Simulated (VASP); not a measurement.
# MgZn3Se3S (Pmm2) in VASP: relaxation of cell and atoms with PBE

Aim: the relaxation of cell and atoms of MgZn3Se3S with PBE.

All numbers are computed with VASP 6.6.1; they aren't measurements. Logs are shortened: lines on timing, memory, paths and dates and some standing lists are left out, and cuts for length are marked.

## 1. The cell of the first run

It takes space group Pmm2 (No. 25, orthorhombic). The conventional cell has a = 4.000 Å, b = 4.000 Å, c = 11.315 Å, α = 90.00°, β = 90.00°, γ = 90.00°. Mg (site symmetry mm2) has 2 S at 2.45 Å and 2 Se at 2.45 Å within 3.2 Å. S (site symmetry mm2) has 2 Mg at 2.45 Å and 2 Zn at 2.45 Å within 3.2 Å. Se (site symmetry mm2) has 4 Zn at 2.45 Å within 3.2 Å. Within 3.2 Å of Se (site symmetry mm2) lie 4 Zn at 2.45 Å. Within 3.2 Å of Se (site symmetry mm2) lie 2 Zn at 2.45 Å and 2 Mg at 2.45 Å. Within 3.2 Å of Zn (site symmetry mm2) lie 2 S at 2.45 Å and 2 Se at 2.45 Å. Zn (site symmetry mm2) has 4 Se at 2.45 Å within 3.2 Å. Zn (site symmetry mm2) has 4 Se at 2.45 Å within 3.2 Å.

## 2. Relaxation of cell and atoms, PBE

INCAR

```
ALGO     = Normal         # electronic algorithm
EDIFF    = 1E-6           # SCF threshold, eV
EDIFFG   = -0.05          # ionic threshold
ENCUT    = 600            # plane-wave cutoff, eV
GGA      = PE             # functional
IBRION   = 2              # ionic algorithm
ISIF     = 3              # what is computed and relaxed
ISMEAR   = 0              # smearing method
LASPH    = T              # aspherical terms in the spheres
LCHARG   = F              # write CHGCAR
LREAL    = F              # projectors in reciprocal space
LWAVE    = F              # write WAVECAR
NELM     = 60             # most SCF steps
NSW      = 100            # ionic steps
PREC     = Accurate       # precision mode
SIGMA    = 0.1            # smearing width, eV
```

KPOINTS

```
k-points
0
Gamma
  6 6 2
```

POSCAR

```
MgZn3Se3S
1.0
    2.8287500000      2.8287500000      0.0000000000
   -2.8287500000      2.8287500000      0.0000000000
    0.0000000000      0.0000000000     11.3150000000
Mg S Se Zn
1 1 3 3
Direct
    0.5000000000      0.5000000000      0.7500000000
    0.0000000000      0.5000000000      0.8750000000
    0.5000000000      1.0000000000      0.1250000000
    0.0000000000      0.5000000000      0.3750000000
    0.5000000000      1.0000000000      0.6250000000
    0.0000000000      0.0000000000      0.0000000000
    0.5000000000      0.5000000000      0.2500000000
    0.0000000000      0.0000000000      0.5000000000
```

Potentials or basis: VASP PAW PBE potentials, release 64 (Mg, S, Se, Zn).

Run with:

```sh
> cat potpaw_PBE.64/Mg/POTCAR potpaw_PBE.64/S/POTCAR potpaw_PBE.64/Se/POTCAR potpaw_PBE.64/Zn/POTCAR > POTCAR
> mpirun -np 1 vasp_std > vasp.out
```

OUTCAR:

```text
EDIFF = 1E-6
   EDIFFG = -0.05
   ENCUT = 600
   GGA = PE
   IBRION = 2
   ISIF = 3
   ISMEAR = 0
   LASPH = T
   LREAL = F
   NELM = 60
   NSW = 100
   PREC = Accurate

 ion  position               nearest neighbor table
   1  0.500  0.500  0.750-   2 2.45   5 2.45   5 2.45   2 2.45
   2  0.000  0.500  0.875-   1 2.45   6 2.45   6 2.45   1 2.45
   3  0.500  0.000  0.125-   6 2.45   7 2.45   7 2.45   6 2.45
   4  0.000  0.500  0.375-   7 2.45   8 2.45   8 2.45   7 2.45
   5  0.500  0.000  0.625-   1 2.45   8 2.45   1 2.45   8 2.45
   6  0.000  0.000  0.000-   2 2.45   3 2.45   2 2.45   3 2.45
   7  0.500  0.500  0.250-   3 2.45   4 2.45   3 2.45   4 2.45
   8  0.000  0.000  0.500-   4 2.45   5 2.45   4 2.45   5 2.45

  LATTYP: Found a simple tetragonal cell.
 ALAT       =     4.0004566146
 C/A-ratio  =     2.8284271247

  Lattice vectors:

 A1 = (   2.8287500000,   2.8287500000,   0.0000000000)
 A2 = (  -2.8287500000,   2.8287500000,   0.0000000000)
 A3 = (   0.0000000000,   0.0000000000,  11.3150000000)

Analysis of symmetry for initial positions (statically):
=====================================================================
 Subroutine PRICEL returns:
 Original cell was already a primitive cell.

 Routine SETGRP: Setting up the symmetry group for a
 simple tetragonal supercell.

 Subroutine GETGRP returns: Found  4 space group operations
 (whereof  4 operations were pure point group operations)
 out of a pool of 16 trial point group operations.

The static configuration has the point symmetry C_2v.

Analysis of symmetry for dynamics (positions and initial velocities):
=====================================================================
 Subroutine PRICEL returns:
 Original cell was already a primitive cell.

 Routine SETGRP: Setting up the symmetry group for a
 simple tetragonal supercell.

 Subroutine GETGRP returns: Found  4 space group operations
 (whereof  4 operations were pure point group operations)
 out of a pool of 16 trial point group operations.

The dynamic configuration has the point symmetry C_2v.

 Subroutine INISYM returns: Found  4 space group operations
 (whereof  4 operations are pure point group operations),
 and found     1 'primitive' translations

----------------------------------------------------------------------------------------

                                     Primitive cell

  volume of cell :     181.0813

  direct lattice vectors                    reciprocal lattice vectors
     2.828750000  2.828750000  0.000000000     0.176756518  0.176756518  0.000000000
    -2.828750000  2.828750000  0.000000000    -0.176756518  0.176756518  0.000000000
     0.000000000  0.000000000 11.315000000     0.000000000  0.000000000  0.088378259

  length of vectors
     4.000456615  4.000456615 11.315000000     0.249971465  0.249971465  0.088378259

  position of ions in fractional coordinates (direct lattice)
     0.500000000  0.500000000  0.750000000
     0.000000000  0.500000000  0.875000000
     0.500000000  0.000000000  0.125000000
     0.000000000  0.500000000  0.375000000
     0.500000000  0.000000000  0.625000000
     0.000000000  0.000000000  0.000000000
     0.500000000  0.500000000  0.250000000
     0.000000000  0.000000000  0.500000000

  ion indices of the primitive-cell ions
   primitive index   ion index
                 1           1
                 2           2
                 3           3
                 4           4
                 5           5
                 6           6
                 7           7
                 8           8

----------------------------------------------------------------------------------------

 KPOINTS: k-points

Automatic generation of k-mesh.
 Grid dimensions read from file:
 generate k-points for:    6    6    2

 Generating k-lattice:

  Cartesian coordinates                     Fractional coordinates (reciprocal lattice)
     0.029459420  0.029459420  0.000000000     0.166666667  0.000000000  0.000000000
    -0.029459420  0.029459420  0.000000000     0.000000000  0.166666667  0.000000000
     0.000000000  0.000000000  0.044189129     0.000000000  0.000000000  0.500000000

  Length of vectors
     0.041661911  0.041661911  0.044189129

  Shift w.r.t. Gamma in fractional coordinates (k-lattice)
     0.000000000  0.000000000  0.000000000

 Subroutine IBZKPT returns following result:
 ===========================================

 Found     32 irreducible k-points:

 Following reciprocal coordinates:
            Coordinates               Weight
  0.000000  0.000000  0.000000      1.000000
  0.166667  0.000000  0.000000      2.000000
  0.000000  0.166667  0.000000      2.000000
  0.333333  0.000000  0.000000      2.000000
  0.000000  0.333333  0.000000      2.000000
  0.500000  0.000000  0.000000      1.000000
[... 16 lines left out ...]
  0.000000  0.500000  0.500000      1.000000
  0.166667  0.166667  0.500000      4.000000
 [... further k-points ...]
   k-points           NKPTS =     32   k-points in BZ     NKDIM =     32   number of bands    NBANDS=     37
   number of dos      NEDOS =    301   number of ions     NIONS =      8
   total plane-waves  NPLWV =  92160
   dimension x,y,z NGX =    32 NGY =   32 NGZ =   90
   dimension x,y,z NGXF=    64 NGYF=   64 NGZF=  180
   ions per type =               1   1   3   3
   NGX,Y,Z   is equivalent  to a cutoff of  13.30, 13.30, 13.22 a.u.
   NGXF,Y,Z  is equivalent  to a cutoff of  26.60, 26.60, 26.45 a.u.
 SYSTEM =  unknown system
   PREC   = accura    normal or accurate (medium, high low for compatibility)
   ISTART =      0    job   : 0-new  1-cont  2-samecut
   ICHARG =      2    charge: 1-file 2-atom 10-const
   ISPIN  =      1    spin polarized calculation?
   LNONCOLLINEAR =      F non collinear calculations
   LSORBIT =      F    spin-orbit coupling
   LASPH  =      T    aspherical Exc in radial PAW
   ENCUT  =  600.0 eV  44.10 Ry    6.64 a.u.   7.99  7.99 22.60*2*pi/ulx,y,z
   NELM   =     60;   NELMIN=  2; NELMDL= -5     # of ELM steps
   EDIFF  = 0.1E-05   stopping-criterion for ELM
   LREAL  =      F    real-space projection
   EDIFFG = -.5E-01   stopping-criterion for IOM
   NSW    =    100    number of steps for IOM
   IBRION =      2    ionic relax: 0-MD 1-quasi-New 2-CG
   NFREE  =      1    steps in history (QN), initial steepest desc. (CG)
   ISIF   =      3    stress and relaxation
   ISYM   =      2    0-nonsym 1-usesym 2-fastsym
   POTIM  = 0.5000    time-step for ionic-motion
   TEBEG  =    0.0;   TEEND  =   0.0 temperature during run
   PSTRESS=    0.0 pullay stress
   NELECT =      62.0000    total number of electrons
   NUPDOWN=      -1.0000    fix difference up-down
   EMIN   =  10.00;   EMAX   =-10.00  energy-range for DOS
   EFERMI =   0.00;   METHOD = LEGACY
   ISMEAR =     0;   SIGMA  =   0.10  broadening in eV -4-tet -1-fermi 0-gaus
   EFERMI_NEDOS =   21; number of points for ismear=-14 and -15
   IALGO  =     38    algorithm
   IMIX   =      4    mixing-type and parameters
     AMIX     =   0.40;   BMIX     =  1.00
     AMIX_MAG =   1.60;   BMIX_MAG =  1.00
  volume/ion in A,a.u.               =      22.64       152.75
  Fermi-wavevector in a.u.,A,eV,Ry     =   1.145287  2.164278 17.846508  1.311681
  Thomas-Fermi vector in A             =   2.281976
   LORBIT       =      0    0 simple, 1 ext, 2 COOP (PROOUT), +10 PAW based schemes
   GGA     = PE    functional components
   LHFCALC =     F    Hartree Fock is set to
   AEXX    =    0.0000 exact exchange contribution
   IVDW    =     0    specifies the selected vdW correction
   LEPSILON=     F    determine dielectric tensor
   LRPA    =     F    only Hartree local field effects (RPA)
 conjugate gradient relaxation of ions
 non-spin polarized calculation
 Gauss-broadening in eV      SIGMA  =   0.10
  energy-cutoff  :      600.00
  volume of cell :      181.08
 maximum number of plane-waves:      6128
   NGX = 15   NGY = 15   NGZ = 45

--------------------------------------- Ionic step        1  -------------------------------------------

 number of electron      62.0000074 magnetization

 Free energy of the ion-electron system (eV)
  ---------------------------------------------------
  ext. energy  EPLUGINS =         0.00000000
  ---------------------------------------------------
  free energy    TOTEN  =       -26.26331817 eV

  energy without entropy =      -26.26331817  energy(sigma->0) =      -26.26331817

------------------------ aborting loop because EDIFF is reached ----------------------------------------

  FORCE on cell =-STRESS in cart. coord.  units (eV):
  Direction    XX          YY          ZZ          XY          YZ          ZX
  --------------------------------------------------------------------------------------
  -------------------------------------------------------------------------------------
  Total        2.8567052      2.8567052      2.6848660     -0.2713686      0.0000000      0.0000000
  in kB       25.2756493     25.2756493     23.7552447     -2.4010242      0.0000000      0.0000000
  external PRESSURE =      24.7688477 kB  Pullay stress =       0.0000000 kB
[... 107 lines left out ...]
  FREE ENERGIE OF THE ION-ELECTRON SYSTEM (eV)
  ---------------------------------------------------
  free  energy   TOTEN  =       -26.3769184882 eV

  energy  without entropy=      -26.3769184882  energy(sigma->0) =      -26.37691849

[... ionic steps 4 to 7 ...]

--------------------------------------- Ionic step        8  -------------------------------------------

 number of electron      62.0000012 magnetization

------------------------ aborting loop because EDIFF is reached ----------------------------------------
[... 79 lines left out ...]
--------------------------------------- Ionic step       10  -------------------------------------------

 number of electron      62.0000011 magnetization

 Free energy of the ion-electron system (eV)
  ---------------------------------------------------
  ext. energy  EPLUGINS =         0.00000000
  ---------------------------------------------------
  free energy    TOTEN  =       -26.41556798 eV

  energy without entropy =      -26.41556798  energy(sigma->0) =      -26.41556798

 E-fermi :   1.8010     XC(G=0):  -8.9455

 val. band max:        1.3366668428   @ k =   0.0000   0.0000   0.0000
 cond. band min:       2.8333879804   @ k =   0.0000   0.0000   0.0000
 fundamental gap:      1.4967211376
 Fermi energy:         1.8010307998

 k-point     1 :       0.0000    0.0000    0.0000
  band No.  band energies     occupation
      1     -11.4234      2.00000
      2     -11.0005      2.00000
      3     -10.8340      2.00000
      4     -10.4069      2.00000
      5      -4.9365      2.00000
      6      -4.9287      2.00000
[... 949 lines left out ...]
     36       6.3178      0.00000
     37       6.6345      0.00000

 [... further k-points ...]

------------------------ aborting loop because EDIFF is reached ----------------------------------------

  FORCE on cell =-STRESS in cart. coord.  units (eV):
  Direction    XX          YY          ZZ          XY          YZ          ZX
  --------------------------------------------------------------------------------------
  -------------------------------------------------------------------------------------
  Total       -0.0611428     -0.0611428     -0.0614027     -0.0319599      0.0000000      0.0000000
  in kB       -0.5206864     -0.5206864     -0.5228991     -0.2721674      0.0000000      0.0000000
  external PRESSURE =      -0.5214240 kB  Pullay stress =       0.0000000 kB
[... 23 lines left out ...]
  FREE ENERGIE OF THE ION-ELECTRON SYSTEM (eV)
  ---------------------------------------------------
  free  energy   TOTEN  =       -26.4155679770 eV

  energy  without entropy=      -26.4155679770  energy(sigma->0) =      -26.41556798

 reached required accuracy - stopping structural energy minimisation
```

Run time: 12 min. Hardware: 1 thread of Intel Xeon 6975P-C (Granite Rapids), shared host; peak memory 0.49 GiB.

Results:

| Property | Result |
| --- | --- |
| Free energy | -26.4156 eV |
| Relaxed volume | 23.52 Å³/atom |
| Relaxed cell | a = 4.061 Å, b = 4.043 Å, c = 11.459 Å, α = 90.00°, β = 90.00°, γ = 90.00° |
| Space group after relaxing (to 0.1 Å) | Pmm2 (No. 25) |
| Energy gained by relaxing | 19.0 meV/atom |
| Ionic steps | 10 |
| Pressure after relaxing | -0.1 GPa |
| Largest force after relaxing | 0.011 eV/Å |
| Band gap on the k mesh | 1.50 eV |

Forces in eV/Å, atoms in the order of the input:
```
Mg   0.000  0.000 -0.003
S    0.000  0.000  0.011
Se   0.000  0.000 -0.010
Se   0.000  0.000 -0.001
Se   0.000  0.000  0.000
Zn   0.000  0.000 -0.001
Zn   0.000  0.000  0.007
Zn   0.000  0.000 -0.003
```

The path:
| step | energy change (eV) | largest force (eV/Å) | pressure (GPa) | volume (Å³) |
| --- | --- | --- | --- | --- |
| 1 | 0.0000 | 0.9050 | 2.48 | 181.08 |
| 2 | -0.1136 | 0.3634 | -0.57 | 190.41 |
| 3 | -0.1136 | 0.3607 | -0.64 | 190.46 |
| 4 | -0.1345 | 0.2156 | -0.29 | 189.12 |
| 5 | -0.1420 | 0.1966 | 0.11 | 187.67 |
| 6 | -0.1470 | 0.1101 | 0.04 | 187.87 |
| 7 | -0.1493 | 0.1186 | -0.04 | 188.13 |
| 8 | -0.1517 | 0.0780 | 0.02 | 187.96 |
| 9 | -0.1519 | 0.0625 | 0.04 | 187.89 |
| 10 | -0.1522 | 0.0110 | -0.05 | 188.14 |

Final structure:
```yaml
crystal:
  lattice:
    - [2.87132, 2.87132, 0.00000]
    - [-2.85909, 2.85909, 0.00000]
    - [0.00000, 0.00000, 11.45884]
  atoms:
    - { symbol: Mg, position: [0.50000, 0.50000, 0.76060] }
    - { symbol: S, position: [0.00000, 0.50000, 0.88312] }
    - { symbol: Se, position: [0.50000, 0.00000, 0.12115] }
    - { symbol: Se, position: [0.00000, 0.50000, 0.37165] }
    - { symbol: Se, position: [0.50000, 0.00000, 0.62248] }
    - { symbol: Zn, position: [0.00000, 0.00000, 0.99637] }
    - { symbol: Zn, position: [0.50000, 0.50000, 0.24682] }
    - { symbol: Zn, position: [0.00000, 0.00000, 0.49782] }
```

Levels at points of the mesh, in eV from the valence-band top:
```
           k point  band 29  band 30  band 31  band 32  band 33  band 34
(0.00, 0.00, 0.00)    -0.11    -0.04     0.00     1.50     3.13     3.68
(0.50, 0.00, 0.00)    -0.64    -0.61    -0.59     2.56     3.17     4.03
(0.00, 0.50, 0.00)    -0.71    -0.65    -0.64     2.69     3.11     4.19
(0.50, 0.50, 0.00)    -1.94    -1.86    -1.84     3.02     3.25     3.52
(0.00, 0.00, 0.50)    -0.62    -0.17    -0.14     2.58     2.84     3.41
(0.50, 0.00, 0.50)    -0.64    -0.61    -0.59     3.22     3.38     3.47
(0.00, 0.50, 0.50)    -0.69    -0.66    -0.65     3.40     3.44     3.45
(0.50, 0.50, 0.50)    -2.11    -2.09    -2.00     3.63     3.83     4.15
```
